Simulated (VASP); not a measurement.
OSZICAR of a VASP run on ZnF2 (rutile):

### OSZICAR
```
       N       E                     dE             d eps       ncg     rms          rms(c)
DAV:   1     0.644850192149E+03    0.64485E+03   -0.30406E+04  1504   0.257E+03
DAV:   2     0.456222767597E+02   -0.59923E+03   -0.57546E+03  1674   0.586E+02
DAV:   3    -0.253262568318E+02   -0.70949E+02   -0.70413E+02  1754   0.207E+02
DAV:   4    -0.269759949206E+02   -0.16497E+01   -0.16484E+01  1698   0.339E+01
DAV:   5    -0.269912581156E+02   -0.15263E-01   -0.15262E-01  1740   0.319E+00    0.139E+01
DAV:   6    -0.246687028103E+02    0.23226E+01   -0.68025E+00  2442   0.464E+01    0.891E+00
DAV:   7    -0.247614085225E+02   -0.92706E-01   -0.20129E+00  1516   0.101E+01    0.544E+00
DAV:   8    -0.247837012397E+02   -0.22293E-01   -0.73907E-01  2343   0.190E+01    0.190E+00
DAV:   9    -0.247178425785E+02    0.65859E-01   -0.24192E-01  2576   0.159E+01    0.229E-01
DAV:  10    -0.247229547323E+02   -0.51122E-02   -0.61316E-02  2159   0.272E+00    0.244E-01
DAV:  11    -0.247222899717E+02    0.66476E-03   -0.45342E-03  2328   0.139E+00    0.882E-02
DAV:  12    -0.247223676283E+02   -0.77657E-04   -0.15242E-03  1626   0.315E-01    0.365E-02
DAV:  13    -0.247223404291E+02    0.27199E-04   -0.81299E-05  2128   0.162E-01    0.118E-02
DAV:  14    -0.247223403792E+02    0.49908E-07   -0.16326E-05  2280   0.611E-02    0.551E-03
DAV:  15    -0.247223402428E+02    0.13633E-06   -0.19016E-06  1223   0.231E-02
   1 F= -.24722340E+02 E0= -.24722340E+02  d E =-.247223E+02
```

Problem. Which electronic solver shows in the log?

Solution. It is blocked Davidson (ALGO = Normal, or the opening steps of other solvers). The INCAR had ALGO = Normal.

Problem. Can the final energy be trusted as converged?

Solution. The run converged. It stopped with EDIFF = 1E-6, NELM = 100, NSW = 40 and EDIFFG = -0.02 after 1 ionic step (PBEsol GGA, plane waves, VASP's PBE PAW potentials (set 64)).

The compound is ZnF2 in the rutile structure. It was relaxed first.
